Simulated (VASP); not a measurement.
Write the native input for VASP 6.6.1 that does the following.

```yaml
Task: single point
Functional: PBE
Potentials_or_basis: VASP PAW PBE potentials, release 64 (Tl_d, Si)
Cutoff: 520 eV
k_mesh: 2 × 2 × 2
Occupations: fermi-dirac, width 0.1 eV
Spin: no spin polarisation
Dipole_correction: no
Further_INCAR_settings: ALGO = Fast; EDIFF = 1e-06; NBANDS = 50
```

The structure of Tl5Si4 (a cell with a defect) lies in POSCAR:

```
Tl5Si4
1.0
    6.6258750000     -0.2446510000      0.0371060000
   -0.2446510000      6.7752590000     -0.1057360000
    0.0371060000     -0.1057360000      6.6458620000
Tl Si
5 4
Direct
    0.0012329851      0.4946968695      0.5123020185
    0.4449116850     -0.0010593600      0.4801815166
    0.9650078968      0.9933840002      0.4799949002
    0.4979661792      0.0285684535      0.9835509947
    0.5109904054      0.5175022530      0.9910766742
    0.2359064574      0.2703957067      0.2557236391
    0.2202477023      0.7645269531      0.7569541033
    0.6848455537      0.7532488063      0.2863698700
    0.6957305422      0.2694966402      0.7224442396
```

The cell was built by a generator and needn't be a form met in nature.

These files were run (other wordings do the same):

INCAR

```
ALGO = Fast
EDIFF = 1E-6
ENCUT = 520
GGA = PE
ISIF = 2
ISMEAR = -1
LASPH = T
LCHARG = T
LELF = T
LREAL = F
LVHAR = T
LWAVE = F
NBANDS = 50
NELM = 100
PREC = Accurate
SIGMA = 0.1
```

KPOINTS

```
k-points
0
Gamma
  2 2 2
```

Potentials or basis: VASP PAW PBE potentials, release 64 (Tl_d, Si).

The run is started by

```console
$ cat potpaw_PBE.64/Tl_d/POTCAR potpaw_PBE.64/Si/POTCAR > POTCAR
$ mpirun -np 1 vasp_std > vasp.out
```

Results of the run:

| Item | Value |
| --- | --- |
| Pressure | 0.0 GPa |
| Largest force | 0.612 eV/Å |
| Band gap on the k mesh | none (metal or under the smearing width) |

Caveat: the k mesh is coarse (spacing up to 0.48 Å⁻¹), so the values aren't converged.

Wall time 2.6 min on 1 thread of Intel(R) Xeon(R) Platinum 8259CL CPU @ 2.50GHz (Skylake/Cascade Lake), with other jobs on the host, peak memory 0.39 GiB.
